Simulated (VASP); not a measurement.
# A VASP study of La2SbAs (PBEsol): structure first, properties next, part 3 of 4

Wanted: the relaxed cell of La2SbAs and its properties. The cell is invented: it takes the structure of COD entry 1527913, LaAs (space group 225 there), with some of its atoms replaced by other elements, volume scaled by an estimate. It may not be a known or stable phase.

VASP 6.6.1, plane waves and PAW; the level of theory is named at each step.

So far. Step 3 (Relaxing cell and atoms (PBEsol)): It ends with a largest force of 0.001 eV/Å and a pressure of 0.01 GPa. Step 4 (Density, ELF and potential (PBEsol)): In this run the pressure is 0.01 GPa, small enough to go on. The relaxed cell has a = 4.434, c = 21.813 Å (conventional setting).

**5. Bands along the symmetry lines (PBEsol)**

Level of this step: PBEsol; plane waves and PAW (La, Sb, As); invented cell (VASP).

The mesh alone shows little of the dispersion and can miss band extrema, so KPOINTS_OPT adds a path through the symmetry points after the self-consistent cycle.

The input, INCAR:

```
SYSTEM = La2SbAs
PREC = Accurate
ENCUT = 400
EDIFF = 1E-06
NELM = 100
ISMEAR = 0
SIGMA = 0.05
LREAL = .FALSE.
ALGO = Normal
GGA = PS
NBANDS = 30
LORBIT = 11
LWAVE = .FALSE.
LCHARG = .FALSE.
KPAR = 2
```

The input, POSCAR:

```
La2SbAs
1.0
    2.2170043872      1.2799881676      7.2708723958
   -2.2170043872      1.2799881676      7.2708723958
    0.0000000000     -2.5599763350      7.2708723958
La Sb As
2 1 1
Direct
    0.7551351282      0.7551351282      0.7551351282
    0.2448648718      0.2448648718      0.2448648718
    0.0000000000      0.0000000000      0.0000000000
    0.5000000000      0.5000000000      0.5000000000
```

The input, KPOINTS:

```
Automatic mesh
0
Gamma
5 5 5
0 0 0
```

The input, KPOINTS_OPT:

```
Line mode
16
Line-mode
Reciprocal
  0.00000000   0.00000000   0.00000000 GAMMA
  0.50000000   0.00000000   0.00000000 L

  0.50000000   0.00000000   0.00000000 L
  0.50000000   0.18732749  -0.18732749 B1

  0.81267251   0.50000000   0.18732749 B
  0.50000000   0.50000000   0.50000000 Z

  0.50000000   0.50000000   0.50000000 Z
  0.00000000   0.00000000   0.00000000 GAMMA

  0.00000000   0.00000000   0.00000000 GAMMA
  0.34366374   0.00000000  -0.34366374 X

  0.65633626   0.34366374   0.00000000 Q
  0.50000000   0.50000000   0.00000000 F

  0.50000000   0.50000000   0.00000000 F
  0.65633626   0.65633626   0.18732749 P1

  0.65633626   0.65633626   0.18732749 P1
  0.50000000   0.50000000   0.50000000 Z

  0.50000000   0.00000000   0.00000000 L
  0.81267251   0.34366374   0.34366374 P
```

PAW data sets: La, Sb and As (PBE family, release 64).

Run with:

```bash
$ mpirun -np 2 vasp_std
```

Output:

```text
[... set-up lines as in an earlier step ...]
 entering main loop
       N       E                     dE             d eps       ncg     rms          rms(c)
DAV:   1     0.310369775209E+03    0.31037E+03   -0.91432E+03  1148   0.105E+03
DAV:   2     0.224300214200E+02   -0.28794E+03   -0.26767E+03  1458   0.230E+02
DAV:   3    -0.229070087299E+02   -0.45337E+02   -0.42924E+02  1686   0.120E+02
DAV:   4    -0.258924177928E+02   -0.29854E+01   -0.29608E+01  2176   0.270E+01
DAV:   5    -0.261396838658E+02   -0.24727E+00   -0.24706E+00  1972   0.751E+00    0.493E+00
DAV:   6    -0.259018800484E+02    0.23780E+00   -0.11819E+00  2100   0.392E+00    0.296E+00
DAV:   7    -0.258715573027E+02    0.30323E-01   -0.18918E-01  2042   0.206E+00    0.109E+00
DAV:   8    -0.258717167013E+02   -0.15940E-03   -0.29694E-02  2088   0.108E+00    0.192E-01
DAV:   9    -0.258721352678E+02   -0.41857E-03   -0.34353E-03  2128   0.362E-01    0.109E-01
DAV:  10    -0.258724547491E+02   -0.31948E-03   -0.10644E-03  2120   0.172E-01    0.466E-02
DAV:  11    -0.258725279242E+02   -0.73175E-04   -0.52398E-04  2242   0.112E-01    0.290E-02
DAV:  12    -0.258725589890E+02   -0.31065E-04   -0.13811E-04  2264   0.409E-02    0.179E-02
DAV:  13    -0.258725698654E+02   -0.10876E-04   -0.77364E-05  1962   0.354E-02    0.313E-03
DAV:  14    -0.258725699303E+02   -0.64942E-07   -0.14469E-05  2248   0.177E-02    0.234E-03
DAV:  15    -0.258725700204E+02   -0.90053E-07   -0.58176E-07  1098   0.400E-03
   1 F= -.25872570E+02 E0= -.25872172E+02  d E =-.796612E-03
 Start KPOINTS_OPT (optional k-point list driver)
k-point batch [1-19\144]
       N       E                     dE             ncg
DAV:   1     0.326777474545E+04   -0.51350E+04     1148
DAV:   2    -0.223578601868E+04   -0.55036E+04     1444
DAV:   3    -0.307066123971E+04   -0.83488E+03     1700
DAV:   4    -0.313250675983E+04   -0.61846E+02     2162
DAV:   5    -0.313757668092E+04   -0.50699E+01     1960
DAV:   6    -0.313851503898E+04   -0.93836E+00     2186
DAV:   7    -0.313856808143E+04   -0.53042E-01     1992
DAV:   8    -0.313857530300E+04   -0.72216E-02     2192
DAV:   9    -0.313857578894E+04   -0.48594E-03     1968
DAV:  10    -0.313857586776E+04   -0.78822E-04     2064
DAV:  11    -0.313857587481E+04   -0.70450E-05     1576
DAV:  12    -0.313857587567E+04   -0.86441E-06     1440
[...]
k-point batch [134-144\144]
       N       E                     dE             ncg
DAV:   1     0.633457839916E+04   -0.67977E+04      668
DAV:   2     0.321189904456E+04   -0.31227E+04      844
DAV:   3     0.273797176430E+04   -0.47393E+03     1062
DAV:   4     0.270380766064E+04   -0.34164E+02     1170
DAV:   5     0.270125756273E+04   -0.25501E+01     1136
DAV:   6     0.270079640423E+04   -0.46116E+00     1244
DAV:   7     0.270077596344E+04   -0.20441E-01     1168
DAV:   8     0.270077407600E+04   -0.18874E-02     1250
DAV:   9     0.270077396431E+04   -0.11170E-03     1160
DAV:  10     0.270077395176E+04   -0.12542E-04     1040
DAV:  11     0.270077395063E+04   -0.11285E-05      912
DAV:  12     0.270077395052E+04   -0.11159E-06      784
```

Wall time 15 min (2 MPI ranks of AMD EPYC 7R43, shared host); peak memory 0.71 GiB; 29 min of CPU time.

OUTCAR, selected parts (step 5):

```text
   k-points           NKPTS =     19   k-points in BZ     NKDIM =     19   number of bands    NBANDS=     30

   NELECT =      32.0000    total number of electrons

 E-fermi :   6.3843

 k-point     1 :       0.0000    0.0000    0.0000
  band No.  band energies     occupation
    ...
      9      -3.2483      2.00000
     10      -1.4410      2.00000
     11       3.1626      2.00000
     12       4.6592      2.00000
     13       4.6592      2.00000
     14       6.6191      0.00000
     15       6.7329      0.00000
     16       6.7329      0.00000
     17       7.8509      0.00000
     18       7.8509      0.00000
    ...

  Total        0.0036360      0.0036360      0.0165214      0.0000000      0.0000000      0.0000000
  in kB        0.0470568      0.0470568      0.2138191      0.0000000      0.0000000      0.0000000
  external PRESSURE =       0.1026442 kB  Pullay stress =       0.0000000 kB

 POSITION                                       TOTAL-FORCE (eV/Angst)
 -----------------------------------------------------------------------------------
      0.00000      0.00000     16.47147         0.000000     -0.000000     -0.001449
      0.00000      0.00000      5.34114         0.000000      0.000000      0.001449
      0.00000      0.00000      0.00000         0.000000      0.000000     -0.000000
      0.00000      0.00000     10.90631        -0.000000      0.000000      0.000000
 -----------------------------------------------------------------------------------
    total drift:                                0.000000     -0.000000      0.000000

  FREE ENERGIE OF THE ION-ELECTRON SYSTEM (eV)
  ---------------------------------------------------
  free  energy   TOTEN  =       -25.8725700204 eV

  energy  without entropy=      -25.8717734086  energy(sigma->0) =      -25.87217171

[... 8 parts as in an earlier step ...]

[... 8 further parts left out ...]
```

Spin-orbit coupling is off here; with elements this heavy it splits and shifts levels by tenths of an eV or more.

Numbers from this step:

```
SCF cycles : 15
bands      : 30
pressure   : 0.01026 GPa
```

Electronic bands along the path, in eV, zero at the Fermi level; # counts the bands kept:

| point | #4 | #5 | #6 | #7 | #8 | #9 | #10 | #11 |
| --- | --- | --- | --- | --- | --- | --- | --- | --- |
| Γ | -1.73 | 0.23 | 0.35 | 0.35 | 1.47 | 1.47 | 1.49 | 2.17 |
| 0.47 of the way | -1.49 | -1.29 | -0.59 | -0.32 | 1.09 | 2.04 | 2.15 | 2.22 |
| L | -1.38 | -1.30 | -1.29 | -0.73 | 1.05 | 1.46 | 2.49 | 2.52 |
| 0.47 of the way | -1.44 | -1.36 | -1.15 | -1.04 | 1.56 | 1.95 | 2.28 | 2.32 |
| B1 | -1.39 | -1.30 | -1.20 | -1.19 | 1.56 | 1.80 | 2.29 | 2.44 |
| jump to B | -1.39 | -1.30 | -1.20 | -1.19 | 1.56 | 1.80 | 2.29 | 2.44 |
| 0.53 of the way | -1.33 | -0.86 | -0.78 | -0.71 | 1.12 | 1.25 | 2.40 | 2.47 |
| Z | -1.35 | -1.35 | -0.57 | -0.57 | 1.65 | 1.68 | 1.94 | 1.94 |
| 0.47 of the way | -1.56 | -0.67 | -0.16 | -0.16 | 1.55 | 1.68 | 1.68 | 1.94 |
| Γ | -1.73 | 0.23 | 0.35 | 0.35 | 1.47 | 1.47 | 1.49 | 2.17 |
| 0.47 of the way | -1.42 | -1.30 | -1.04 | -0.59 | 1.70 | 1.82 | 2.06 | 2.16 |
| X | -1.37 | -1.34 | -1.20 | -1.18 | 1.58 | 2.04 | 2.09 | 2.47 |
| jump to Q | -1.37 | -1.34 | -1.20 | -1.18 | 1.58 | 2.04 | 2.09 | 2.47 |
| 0.53 of the way | -1.55 | -1.28 | -1.03 | -0.52 | 0.56 | 2.14 | 2.39 | 2.49 |
| F | -1.66 | -1.27 | -0.23 | -0.17 | -0.09 | 2.18 | 2.48 | 2.48 |
| 0.53 of the way | -1.64 | -1.32 | -0.38 | -0.12 | -0.03 | 2.18 | 2.47 | 2.48 |
| P1 | -1.60 | -1.44 | -0.53 | -0.18 | 0.12 | 2.16 | 2.44 | 2.48 |
| 0.47 of the way | -1.52 | -1.00 | -0.56 | -0.28 | 0.50 | 1.95 | 2.09 | 2.48 |
| Z | -1.35 | -1.35 | -0.57 | -0.57 | 1.65 | 1.68 | 1.94 | 1.94 |
| jump to L | -1.38 | -1.30 | -1.29 | -0.73 | 1.05 | 1.46 | 2.49 | 2.52 |
| 0.53 of the way | -1.51 | -1.47 | -0.99 | -0.47 | 0.59 | 1.90 | 2.43 | 2.50 |
| P | -1.60 | -1.44 | -0.53 | -0.18 | 0.12 | 2.16 | 2.44 | 2.48 |

Of the projections kept (La, Sb, As), the largest for each band there; the rest of the weight can lie on other orbitals:

| point | #4 | #5 | #6 | #7 | #8 | #9 | #10 | #11 |
| --- | --- | --- | --- | --- | --- | --- | --- | --- |
| Γ | La 0.42 | La 0.39 | La 0.41 | La 0.41 | La 0.95 | La 0.95 | La 0.95 | La 0.98 |
| L | As 0.62 | Sb 0.56 | As 0.61 | Sb 0.59 | La 0.86 | La 0.87 | La 0.99 | La 1.00 |
| B1 | As 0.52 | La 0.39 | As 0.45 | Sb 0.56 | La 0.90 | La 0.91 | La 0.97 | La 0.98 |
| B | As 0.52 | La 0.39 | As 0.45 | Sb 0.56 | La 0.90 | La 0.91 | La 0.97 | La 0.98 |
| Z | As 0.59 | As 0.59 | Sb 0.54 | Sb 0.54 | La 0.90 | La 0.95 | La 0.96 | La 0.96 |
| Γ | La 0.42 | La 0.39 | La 0.41 | La 0.41 | La 0.95 | La 0.95 | La 0.95 | La 0.98 |

There is no gap at this level.

**6. Total and projected DOS (PBEsol)**

Here the states are counted by energy and projected on the atoms. The mesh is finer than in the run before.

INCAR, as its differences from that of step 5:

```diff
@@ -5,3 +5,3 @@
 NELM = 100
-ISMEAR = 0
+ISMEAR = -5
 SIGMA = 0.05
@@ -15 +15,2 @@
 KPAR = 2
+NEDOS = 2001
```

POSCAR is that of step 5.

The input, KPOINTS:

```
Automatic mesh
0
Gamma
8 8 8
0 0 0
```

Run with:

```bash
$ mpirun -np 2 vasp_std
```

Output:

```text
[... set-up lines as in an earlier step ...]
 entering main loop
       N       E                     dE             d eps       ncg     rms          rms(c)
DAV:   1     0.311067075896E+03    0.31107E+03   -0.91182E+03  3908   0.106E+03
DAV:   2     0.224007286104E+02   -0.28867E+03   -0.26750E+03  5020   0.231E+02
DAV:   3    -0.229361935871E+02   -0.45337E+02   -0.43040E+02  5786   0.122E+02
DAV:   4    -0.259247867971E+02   -0.29886E+01   -0.29616E+01  7338   0.274E+01
DAV:   5    -0.261629244811E+02   -0.23814E+00   -0.23788E+00  6840   0.755E+00    0.493E+00
DAV:   6    -0.259205300241E+02    0.24239E+00   -0.11529E+00  7094   0.382E+00    0.298E+00
DAV:   7    -0.258891529411E+02    0.31377E-01   -0.18329E-01  6912   0.206E+00    0.108E+00
DAV:   8    -0.258895573130E+02   -0.40437E-03   -0.28076E-02  7024   0.106E+00    0.188E-01
DAV:   9    -0.258901346406E+02   -0.57733E-03   -0.33685E-03  7312   0.356E-01    0.107E-01
DAV:  10    -0.258903463847E+02   -0.21174E-03   -0.96756E-04  7312   0.161E-01    0.447E-02
DAV:  11    -0.258904108273E+02   -0.64443E-04   -0.41545E-04  7736   0.104E-01    0.281E-02
DAV:  12    -0.258904516219E+02   -0.40795E-04   -0.11633E-04  7704   0.398E-02    0.168E-02
DAV:  13    -0.258904712460E+02   -0.19624E-04   -0.75862E-05  6712   0.345E-02    0.344E-03
DAV:  14    -0.258904678398E+02    0.34062E-05   -0.92467E-06  7680   0.152E-02    0.201E-03
DAV:  15    -0.258904641706E+02    0.36691E-05   -0.33155E-07  3784   0.401E-03    0.122E-03
DAV:  16    -0.258904623869E+02    0.17837E-05   -0.49412E-07  3630   0.534E-03    0.107E-03
DAV:  17    -0.258904627629E+02   -0.37592E-06   -0.16841E-07  3102   0.544E-03
   1 F= -.25890463E+02 E0= -.25890463E+02  d E =0.000000E+00
 -----------------------------------------------------------------------------
|                                                                             |
|           W    W    AA    RRRRR   N    N  II  N    N   GGGG   !!!           |
|           W    W   A  A   R    R  NN   N  II  NN   N  G    G  !!!           |
|           W    W  A    A  R    R  N N  N  II  N N  N  G       !!!           |
|           W WW W  AAAAAA  RRRRR   N  N N  II  N  N N  G  GGG   !            |
|           WW  WW  A    A  R   R   N   NN  II  N   NN  G    G                |
|           W    W  A    A  R    R  N    N  II  N    N   GGGG   !!!           |
|                                                                             |
|     Tetrahedron method does not include variations of the Fermi             |
|     occupations, so forces and stress will be inaccurate. We suggest        |
|     using a different smearing scheme ISMEAR = 1 or 2 for metals in         |
|     relaxations.                                                            |
|                                                                             |
 -----------------------------------------------------------------------------
```

Elapsed: 8.2 min, on 2 MPI ranks; peak memory 0.86 GiB.

OUTCAR, selected parts (step 6):

```text
   k-points           NKPTS =     65   k-points in BZ     NKDIM =     65   number of bands    NBANDS=     30

   NELECT =      32.0000    total number of electrons

 E-fermi :   6.5032

 k-point     1 :       0.0000    0.0000    0.0000
  band No.  band energies     occupation
    ...
     11       3.1640      2.00000
     12       4.6599      2.00000
     13       4.6599      2.00000
     14       6.6239      1.87301
     15       6.7408      0.58275
     16       6.7408     -0.23159
     17       7.8495      0.00000
     18       7.8495      0.00000
     19       7.8733      0.00000
     20       8.5517      0.00000
    ...

  Total       -0.0057883     -0.0057883      0.0818067     -0.0000000      0.0000000      0.0000000
  in kB       -0.0749116     -0.0749116      1.0587395     -0.0000000      0.0000000      0.0000000
  external PRESSURE =       0.3029721 kB  Pullay stress =       0.0000000 kB

 POSITION                                       TOTAL-FORCE (eV/Angst)
 -----------------------------------------------------------------------------------
      0.00000      0.00000     16.47147         0.000000     -0.000000     -0.034592
      0.00000      0.00000      5.34114         0.000000      0.000000      0.034592
      0.00000      0.00000      0.00000         0.000000     -0.000000     -0.000000
      0.00000      0.00000     10.90631        -0.000000     -0.000000     -0.000000
 -----------------------------------------------------------------------------------
    total drift:                                0.000000     -0.000000      0.000000

  FREE ENERGIE OF THE ION-ELECTRON SYSTEM (eV)
  ---------------------------------------------------
  free  energy   TOTEN  =       -25.8904627629 eV

  energy  without entropy=      -25.8904627629  energy(sigma->0) =      -25.89046276

[... 6 parts as in an earlier step ...]

[... 10 further parts left out ...]
```

With tetrahedra the forces and stress of a metal are not exact derivatives of the energy.

Numbers from this step:

- SCF cycles: 17
- irreducible k-points: 65
- free energy (TOTEN): -25.89 eV
- Fermi energy: 6.503 eV
- pressure: 0.03030 GPa
- DOS at the Fermi level: 0.3636 states/eV/cell

The density of states has structure finer than the step of the table below, so its rows give means over 0.5 eV, whole bins alone (the curve runs from -12.0 to 2.10 eV). Peaks (eV: height): total -9.32: 15.5, -7.86: 12.0, -2.58: 6.32, -1.57: 20.9, 1.92: 8.23; La f 1.92: 4.02; As s -9.32: 9.02.

States under -12.0 eV and over 2.1 eV are left out. Table of density of states by energy, zero at the Fermi level; means over each step; values in states/eV/cell:

| energy (eV) | total | La f | As s |
| --- | --- | --- | --- |
| -10.0 | 8.1e-5 | 0 | 4.0e-5 |
| -9.5 | 4.36 | 0.00946 | 2.49 |
| -9.0 | 0.148 | 3.5e-4 | 0.0874 |
| -8.5 | 0.00797 | 1.1e-5 | 4.9e-5 |
| -8.0 | 3.97 | 0.0112 | 0.0621 |
| -7.5 | 0.00351 | 1.0e-5 | 1.3e-4 |
| -7.0 | 0 | 0 | 0 |
| -6.5 | 0 | 0 | 0 |
| -6.0 | 0 | 0 | 0 |
| -5.5 | 0 | 0 | 0 |
| -5.0 | 0 | 0 | 0 |
| -4.5 | 0 | 0 | 0 |
| -4.0 | 0 | 0 | 0 |
| -3.5 | 0.0118 | 4.4e-6 | 0 |
| -3.0 | 1.20 | 0.00468 | 0.00216 |
| -2.5 | 2.92 | 0.0206 | 0.00757 |
| -2.0 | 3.55 | 0.0403 | 0.00460 |
| -1.5 | 8.38 | 0.0867 | 0.00517 |
| -1.0 | 5.14 | 0.144 | 0.00786 |
| -0.5 | 2.73 | 0.161 | 0.00187 |
| 0.0 | 0.429 | 0.0420 | 1.6e-4 |
| 0.5 | 0.943 | 0.0978 | 6.5e-4 |
| 1.0 | 2.02 | 0.324 | 0.00255 |
| 1.5 | 3.18 | 0.967 | 0.00419 |

The finer mesh and the other smearing move the Fermi level by +0.12 eV from the 5×5×5 run, one measure of the sampling error in the zero of the bands above.

**7. Bands along the symmetry lines (PBEsol + SOC)**

This step: PBEsol, spin-orbit coupling; plane waves and PAW (La, Sb, As); invented cell (VASP 6.6.1).

The mesh alone shows little of the dispersion and can miss band extrema, so KPOINTS_OPT adds a path through the symmetry points after the self-consistent cycle. Spin-orbit coupling needs spinors and the noncollinear program, where each band holds one electron.

The input, INCAR:

```
SYSTEM = La2SbAs
PREC = Accurate
ENCUT = 400
EDIFF = 1E-06
NELM = 100
ISMEAR = 0
SIGMA = 0.05
LREAL = .FALSE.
ALGO = Normal
GGA = PS
LNONCOLLINEAR = .TRUE.
MAGMOM = 0 0 0 0 0 0 0 0 0 0 0 0
NBANDS = 44
GGA_COMPAT = .FALSE.
LASPH = .TRUE.
LSORBIT = .TRUE.
LMAXMIX = 6
LORBIT = 11
LWAVE = .FALSE.
LCHARG = .FALSE.
KPAR = 2
```

POSCAR is that of step 6.

The input, KPOINTS:

```
Automatic mesh
0
Gamma
4 4 4
0 0 0
```

KPOINTS_OPT is that of step 5.

Run with:

```bash
$ mpirun -np 2 vasp_ncl
```

Output:

```text
[... set-up lines as in an earlier step ...]
 entering main loop
       N       E                     dE             d eps       ncg     rms          rms(c)
DAV:   1     0.355039068444E+03    0.35504E+03   -0.91441E+03  1144   0.146E+03
DAV:   2     0.589708098965E+02   -0.29607E+03   -0.28602E+03  1640   0.341E+02
DAV:   3    -0.167696757045E+02   -0.75740E+02   -0.71976E+02  1844   0.201E+02
DAV:   4    -0.253229749818E+02   -0.85533E+01   -0.83399E+01  1996   0.851E+01
[...]
DAV:  15    -0.265168998359E+02   -0.12784E-04   -0.91023E-05  2008   0.630E-02    0.502E-03
DAV:  16    -0.265169020378E+02   -0.22020E-05   -0.21638E-05  1704   0.377E-02    0.161E-03
DAV:  17    -0.265169028338E+02   -0.79601E-06   -0.74210E-06  1472   0.204E-02
   1 F= -.26516903E+02 E0= -.26516232E+02  d E =-.134235E-02  mag=    -0.0000    -0.0000     0.0000
 Start KPOINTS_OPT (optional k-point list driver)
k-point batch [1-13\144]
       N       E                     dE             ncg
DAV:   1     0.293261700435E+04   -0.81788E+02     1144
DAV:   2    -0.100052729501E+04   -0.39331E+04     1632
DAV:   3    -0.200980833858E+04   -0.10093E+04     1872
DAV:   4    -0.211911970025E+04   -0.10931E+03     2080
[...]
DAV:  17    -0.213883053265E+04   -0.55204E-05     1352
DAV:  18    -0.213883053436E+04   -0.17023E-05     1352
DAV:  19    -0.213883053466E+04   -0.30003E-06     1096
[...]
k-point batch [79-91\144]
       N       E                     dE             ncg
DAV:   1     0.267423374618E+04   -0.79868E+04     1144
DAV:   2    -0.110261712449E+04   -0.37769E+04     1648
```

It took 41 min on 2 MPI ranks.

The run was cut off at its time limit.

The self-consistent loop had finished, and the limit fell in the path of KPOINTS_OPT; fewer path points or more time would be the way on.

[end of part 3 of 4]

[Lines on the potential files, build, host, timing and source positions are cut from VASP's logs without a mark.]

[Logs are printed without paths, hosts, clocks, repeated set-up lines and the standing remarks that a program may print on its own settings, such as how far it seeks lower states.]

[Hosts, paths, dates, database ids (printed as entryN), source tags and the programs' standing remarks are cut or masked in the printed files.]

[A measured line is paired with the nearest computed mode of its activity, which favours agreement.]

[In band tables of VASP the shares of atoms and orbitals are scaled to a sum of 1 inside the atoms' spheres.]
